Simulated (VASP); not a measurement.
# Ta2V in VASP: single point with PBE

Aim: the single point of Ta2V with PBE.

All numbers are computed with VASP 6.6.1; they aren't measurements. Logs are shortened: lines on timing, memory, paths and dates and some standing lists are left out, and cuts for length are marked.

## Step 1: The cell of the first run

The cell holds a slab with vacuum, 3 atoms: a = 3.303 Å, b = 3.303 Å, c = 17.141 Å, α = 90.00°, β = 90.00°, γ = 90.00°.

## Step 2: Single point, PBE, collinear spin, ferromagnetic start

The input, INCAR:

```
SYSTEM = Ta2V
  PREC = Accurate
  ENCUT = 520
  EDIFF = 1E-7
  ISMEAR = -1
  SIGMA = 0.1
  LREAL = .False.
  LASPH = .True.
  NELM = 150
  ALGO = Normal
  ISIF = 2
  LWAVE = .False.
  LCHARG = .False.
  ISPIN = 2
  MAGMOM = 0 0 0.409
  LORBIT = 11
  NUPDOWN = 0.409
  LMAXMIX = 4
  GGA = PE
  NBANDS = 28
```

The input, KPOINTS:

```
regular mesh
0
Gamma
  8 8 1
  0 0 0
```

The input, POSCAR:

```
Ta2V
1.0
    3.3025600000      0.0000000000      0.0000000000
    0.0000000000      3.3025600000      0.0000000000
    0.0000000000      0.0000000000     17.1411550000
Ta V
2 1
Direct
    0.0000000000      0.0000000000      0.4083740000
    0.5000000000      0.5000000000      0.5047080000
    0.0000000000      0.0000000000      0.5916260000
```

Potentials or basis: VASP PAW PBE potentials, release 64 (Ta_pv, V_sv).

Launch:

```console
$ cat potpaw_PBE.64/Ta_pv/POTCAR potpaw_PBE.64/V_sv/POTCAR > POTCAR
$ mpirun -np 1 vasp_std > vasp.out
```

OUTCAR:

```text
SYSTEM = Ta2V
   PREC = Accurate
   ENCUT = 520
   EDIFF = 1E-7
   ISMEAR = -1
   LREAL = .False.
   LASPH = .True.
   NELM = 150
   ISIF = 2
   ISPIN = 2
   LORBIT = 11
   NUPDOWN = 0.409
   GGA = PE

 ion  position               nearest neighbor table
   1  0.000  0.000  0.408-   2 2.86   2 2.86   2 2.86   2 2.86   3 3.14
   2  0.500  0.500  0.505-   3 2.77   3 2.77   3 2.77   3 2.77   1 2.86   1 2.86   1 2.86   1 2.86

   3  0.000  0.000  0.592-   2 2.77   2 2.77   2 2.77   2 2.77   1 3.14

  LATTYP: Found a simple tetragonal cell.
 ALAT       =     3.3025600000
 C/A-ratio  =     5.1902630081

  Lattice vectors:

 A1 = (   3.3025600000,   0.0000000000,   0.0000000000)
 A2 = (   0.0000000000,   3.3025600000,   0.0000000000)
 A3 = (   0.0000000000,   0.0000000000,  17.1411550000)

Analysis of symmetry for initial positions (statically):
=====================================================================
 Subroutine PRICEL returns:
 Original cell was already a primitive cell.

 Routine SETGRP: Setting up the symmetry group for a
 simple tetragonal supercell.

 Subroutine GETGRP returns: Found  8 space group operations
 (whereof  8 operations were pure point group operations)
 out of a pool of 16 trial point group operations.

The static configuration has the point symmetry C_4v.

Analysis of symmetry for dynamics (positions and initial velocities):
=====================================================================
 Subroutine PRICEL returns:
 Original cell was already a primitive cell.

 Routine SETGRP: Setting up the symmetry group for a
 simple tetragonal supercell.

 Subroutine GETGRP returns: Found  8 space group operations
 (whereof  8 operations were pure point group operations)
 out of a pool of 16 trial point group operations.

The dynamic configuration has the point symmetry C_4v.

Analysis of structural, dynamic, and magnetic symmetry:
=====================================================================
 Subroutine PRICEL returns:
 Original cell was already a primitive cell.

 Routine SETGRP: Setting up the symmetry group for a
 simple tetragonal supercell.

 Subroutine GETGRP returns: Found  8 space group operations
 (whereof  8 operations were pure point group operations)
 out of a pool of 16 trial point group operations.

The overall configuration has the point symmetry C_4v.

 Subroutine INISYM returns: Found  8 space group operations
 (whereof  8 operations are pure point group operations),
 and found     1 'primitive' translations

----------------------------------------------------------------------------------------

                                     Primitive cell

  volume of cell :     186.9569

  direct lattice vectors                    reciprocal lattice vectors
     3.302560000  0.000000000  0.000000000     0.302795407  0.000000000  0.000000000
     0.000000000  3.302560000  0.000000000     0.000000000  0.302795407  0.000000000
     0.000000000  0.000000000 17.141155000     0.000000000  0.000000000  0.058339126

  length of vectors
     3.302560000  3.302560000 17.141155000     0.302795407  0.302795407  0.058339126

  position of ions in fractional coordinates (direct lattice)
     0.000000000  0.000000000  0.408374000
     0.500000000  0.500000000  0.504708000
     0.000000000  0.000000000  0.591626000

  ion indices of the primitive-cell ions
   primitive index   ion index
                 1           1
                 2           2
                 3           3

----------------------------------------------------------------------------------------

 KPOINTS: regular mesh

Automatic generation of k-mesh.
 Grid dimensions read from file:
 generate k-points for:    8    8    1

 Generating k-lattice:

  Cartesian coordinates                     Fractional coordinates (reciprocal lattice)
     0.037849426  0.000000000  0.000000000     0.125000000  0.000000000  0.000000000
     0.000000000  0.037849426  0.000000000     0.000000000  0.125000000  0.000000000
     0.000000000  0.000000000  0.058339126     0.000000000  0.000000000  1.000000000

  Length of vectors
     0.037849426  0.037849426  0.058339126

  Shift w.r.t. Gamma in fractional coordinates (k-lattice)
     0.000000000  0.000000000  0.000000000

 Subroutine IBZKPT returns following result:
 ===========================================

 Found     15 irreducible k-points:

 Following reciprocal coordinates:
            Coordinates               Weight
  0.000000  0.000000  0.000000      1.000000
  0.125000  0.000000  0.000000      4.000000
  0.250000  0.000000  0.000000      4.000000
  0.375000  0.000000  0.000000      4.000000
  0.500000  0.000000  0.000000      2.000000
  0.125000  0.125000  0.000000      4.000000
  0.250000  0.125000  0.000000      8.000000
  0.375000  0.125000  0.000000      8.000000
  0.500000  0.125000  0.000000      4.000000
  0.250000  0.250000  0.000000      4.000000
  0.375000  0.250000  0.000000      8.000000
  0.500000  0.250000  0.000000      4.000000
  0.375000  0.375000  0.000000      4.000000
  0.500000  0.375000  0.000000      4.000000
  0.500000  0.500000  0.000000      1.000000
   k-points           NKPTS =     15   k-points in BZ     NKDIM =     15   number of bands    NBANDS=     28
   number of dos      NEDOS =    301   number of ions     NIONS =      3
   total plane-waves  NPLWV = 100352
   dimension x,y,z NGX =    28 NGY =   28 NGZ =  128
   dimension x,y,z NGXF=    56 NGYF=   56 NGZF=  256
   ions per type =               2   1
   NGX,Y,Z   is equivalent  to a cutoff of  14.09, 14.09, 12.41 a.u.
   NGXF,Y,Z  is equivalent  to a cutoff of  28.19, 28.19, 24.83 a.u.
 SYSTEM =  Ta2V
   PREC   = accura    normal or accurate (medium, high low for compatibility)
   ISTART =      0    job   : 0-new  1-cont  2-samecut
   ICHARG =      2    charge: 1-file 2-atom 10-const
   ISPIN  =      2    spin polarized calculation?
   LNONCOLLINEAR =      F non collinear calculations
   LSORBIT =      F    spin-orbit coupling
   LASPH  =      T    aspherical Exc in radial PAW
   ENCUT  =  520.0 eV  38.22 Ry    6.18 a.u.   6.14  6.14 31.87*2*pi/ulx,y,z
   NELM   =    150;   NELMIN=  2; NELMDL= -5     # of ELM steps
   EDIFF  = 0.1E-06   stopping-criterion for ELM
   LREAL  =      F    real-space projection
   EDIFFG = 0.1E-05   stopping-criterion for IOM
   NSW    =      0    number of steps for IOM
   IBRION =     -1    ionic relax: 0-MD 1-quasi-New 2-CG
   NFREE  =      0    steps in history (QN), initial steepest desc. (CG)
   ISIF   =      2    stress and relaxation
   ISYM   =      2    0-nonsym 1-usesym 2-fastsym
   POTIM  = 0.5000    time-step for ionic-motion
   TEBEG  =    0.0;   TEEND  =   0.0 temperature during run
   PSTRESS=    0.0 pullay stress
   NELECT =      35.0000    total number of electrons
   NUPDOWN=       0.4090    fix difference up-down
   EMIN   =  10.00;   EMAX   =-10.00  energy-range for DOS
   EFERMI =   0.00;   METHOD = LEGACY
   ISMEAR =    -1;   SIGMA  =   0.10  broadening in eV -4-tet -1-fermi 0-gaus
   EFERMI_NEDOS =   21; number of points for ismear=-14 and -15
   IALGO  =     38    algorithm
   IMIX   =      4    mixing-type and parameters
     AMIX     =   0.40;   BMIX     =  1.00
     AMIX_MAG =   1.60;   BMIX_MAG =  1.00
  volume/ion in A,a.u.               =      62.32       420.55
  Fermi-wavevector in a.u.,A,eV,Ry     =   0.936520  1.769766 11.933255  0.877070
  Thomas-Fermi vector in A             =   2.063538
   LORBIT       =     11    0 simple, 1 ext, 2 COOP (PROOUT), +10 PAW based schemes
   GGA     = PE    functional components
   LHFCALC =     F    Hartree Fock is set to
   AEXX    =    0.0000 exact exchange contribution
   IVDW    =     0    specifies the selected vdW correction
   LEPSILON=     F    determine dielectric tensor
   LRPA    =     F    only Hartree local field effects (RPA)
 spin polarized calculation
  energy-cutoff  :      520.00
  volume of cell :      186.96
 maximum number of plane-waves:      5064
 NGX is ok and might be reduce to    28
   NGX = 13   NGY = 13   NGZ = 63

 number of electron      34.9999999 magnetization       0.4090000

 Free energy of the ion-electron system (eV)
  ---------------------------------------------------
  ext. energy  EPLUGINS =         0.00000000
  ---------------------------------------------------
  free energy    TOTEN  =       -28.90178672 eV

  energy without entropy =      -28.74889557  energy(sigma->0) =      -28.82534114

 E-fermi :  -0.5734     XC(G=0):  -4.8138

 val. band max:       -0.5960377973   @ k =   0.2500   0.1250   0.0000
 cond. band min:      -0.6771897337   @ k =   0.0000   0.0000   0.0000
 fundamental gap:     -0.0811519364
 Fermi energy:        -0.6919941418

 spin component 1

 k-point     1 :       0.0000    0.0000    0.0000
  band No.  band energies     occupation
      1     -65.2643      1.00000
      2     -39.3031      1.00000
      3     -38.9932      1.00000
      4     -38.9932      1.00000
      5     -35.4961      1.00000
      6     -35.2619      1.00000
[... 20 lines left out ...]
     27       2.6649      0.00000
     28       2.9387      0.00000

 k-point     2 :       0.1250    0.0000    0.0000
  band No.  band energies     occupation
      1     -65.2638      1.00000
      2     -39.3031      1.00000
      3     -39.0018      1.00000
      4     -38.9919      1.00000
      5     -35.4982      1.00000
      6     -35.2985      1.00000
[... 20 lines left out ...]
     27       3.1448      0.00000
     28       3.2113      0.00000

 k-point     3 :       0.2500    0.0000    0.0000
  band No.  band energies     occupation
      1     -65.2624      1.00000
      2     -39.3031      1.00000
      3     -39.0224      1.00000
      4     -38.9886      1.00000
      5     -35.5058      1.00000
      6     -35.3810      1.00000
[... 336 lines left out ...]
      2     -39.2931      1.00000
      3     -39.0490      1.00000
      4     -39.0392      1.00000
      5     -35.4779      1.00000
      6     -35.4708      1.00000
[... 20 lines left out ...]
     27       4.2114      0.00000
     28       4.9783      0.00000

 k-point    15 :       0.5000    0.5000    0.0000
  band No.  band energies     occupation
      1     -65.2564      1.00000
      2     -39.2913      1.00000
      3     -39.0486      1.00000
      4     -39.0486      1.00000
      5     -35.4783      1.00000
      6     -35.4783      1.00000
[... 20 lines left out ...]
     27       4.1094      0.00000
     28       5.1216      0.00000
 Fermi energy:        -0.5733816520

 spin component 2

 k-point     1 :       0.0000    0.0000    0.0000
  band No.  band energies     occupation
      1     -64.4147      1.00000
      2     -38.3948      1.00000
      3     -38.1873      1.00000
      4     -38.1873      1.00000
      5     -35.6551      1.00000
      6     -35.3889      1.00000
[... 20 lines left out ...]
     27       2.6562      0.00000
     28       2.9043      0.00000

 k-point     2 :       0.1250    0.0000    0.0000
  band No.  band energies     occupation
      1     -64.4141      1.00000
      2     -38.3950      1.00000
      3     -38.1964      1.00000
      4     -38.1857      1.00000
      5     -35.6568      1.00000
      6     -35.4252      1.00000
[... 20 lines left out ...]
     27       3.1008      0.00000
     28       3.1951      0.00000

 k-point     3 :       0.2500    0.0000    0.0000
  band No.  band energies     occupation
      1     -64.4127      1.00000
      2     -38.3957      1.00000
      3     -38.2184      1.00000
      4     -38.1817      1.00000
      5     -35.6630      1.00000
      6     -35.5073      1.00000
[... 337 lines left out ...]
      3     -38.2471      1.00000
      4     -38.2365      1.00000
      5     -35.6146      1.00000
      6     -35.6034      1.00000
[... 20 lines left out ...]
     27       4.1307      0.00000
     28       5.2927      0.00000

 k-point    15 :       0.5000    0.5000    0.0000
  band No.  band energies     occupation
      1     -64.4064      1.00000
      2     -38.3818      1.00000
      3     -38.2469      1.00000
      4     -38.2469      1.00000
      5     -35.6032      1.00000
      6     -35.6032      1.00000
[... 20 lines left out ...]
     27       4.0086      0.00000
     28       5.2108      0.00000

------------------------ aborting loop because EDIFF is reached ----------------------------------------

  FORCE on cell =-STRESS in cart. coord.  units (eV):
  Direction    XX          YY          ZZ          XY          YZ          ZX
  --------------------------------------------------------------------------------------
  -------------------------------------------------------------------------------------
  Total       -6.6114281     -6.6114281     -4.6421684      0.0000000      0.0000000      0.0000000
  in kB      -56.6584057    -56.6584057    -39.7823060      0.0000000      0.0000000      0.0000000
  external PRESSURE =     -51.0330391 kB  Pullay stress =       0.0000000 kB

 VOLUME and BASIS-vectors are now :
 -----------------------------------------------------------------------------
  energy-cutoff  :      520.00
  volume of cell :      186.96
      direct lattice vectors                 reciprocal lattice vectors
     3.302560000  0.000000000  0.000000000     0.302795407  0.000000000  0.000000000
     0.000000000  3.302560000  0.000000000     0.000000000  0.302795407  0.000000000
     0.000000000  0.000000000 17.141155000     0.000000000  0.000000000  0.058339126

 POSITION                                       TOTAL-FORCE (eV/Angst)
 -----------------------------------------------------------------------------------
      0.00000      0.00000      7.00000         0.000000      0.000000      1.455907
      1.65128      1.65128      8.65128        -0.000000      0.000000      0.033826
      0.00000      0.00000     10.14115         0.000000      0.000000     -1.489733
 -----------------------------------------------------------------------------------
    total drift:                               -0.000000     -0.000000      0.000035

  FREE ENERGIE OF THE ION-ELECTRON SYSTEM (eV)
  ---------------------------------------------------
  free  energy   TOTEN  =       -28.9017867192 eV

  energy  without entropy=      -28.7488955680  energy(sigma->0) =      -28.82534114

 total charge

# of ion       s       p       d       tot
------------------------------------------
    1        0.370   6.069   2.253   8.691
    2        0.378   6.143   2.346   8.866
    3        2.282   6.092   2.999  11.373
--------------------------------------------------
tot          3.029  18.303   7.598  28.930

 magnetization (x)

# of ion       s       p       d       tot
------------------------------------------
    1       -0.006  -0.006  -0.214  -0.225
    2       -0.005  -0.008  -0.115  -0.127
    3        0.010  -0.004   0.847   0.852
--------------------------------------------------
tot         -0.001  -0.017   0.518   0.500
```

Run time: 3.3 min. Hardware: 1 thread of Intel Xeon 6975P-C (Granite Rapids), shared host; peak memory 0.44 GiB.

Results:

- Free energy: -28.9018 eV
- Largest force: 1.490 eV/Å
- Net moment: 0.41 μB per cell
- Site moments: Ta -0.23, -0.13; V +0.85 μB
- Valence electrons inside the program's atomic spheres: Ta 8.69, 8.87; V 11.37

Forces in eV/Å, atoms in the order of the input:
```
Ta   0.000  0.000  1.456
Ta   0.000  0.000  0.034
V    0.000  0.000 -1.490
```

Caveat: there is no dipole correction, which matters where the two faces differ; spin-orbit coupling is left out, which moves the levels of the heavy elements; the total moment is fixed, so each spin has its own Fermi level and the state may be an excited one.
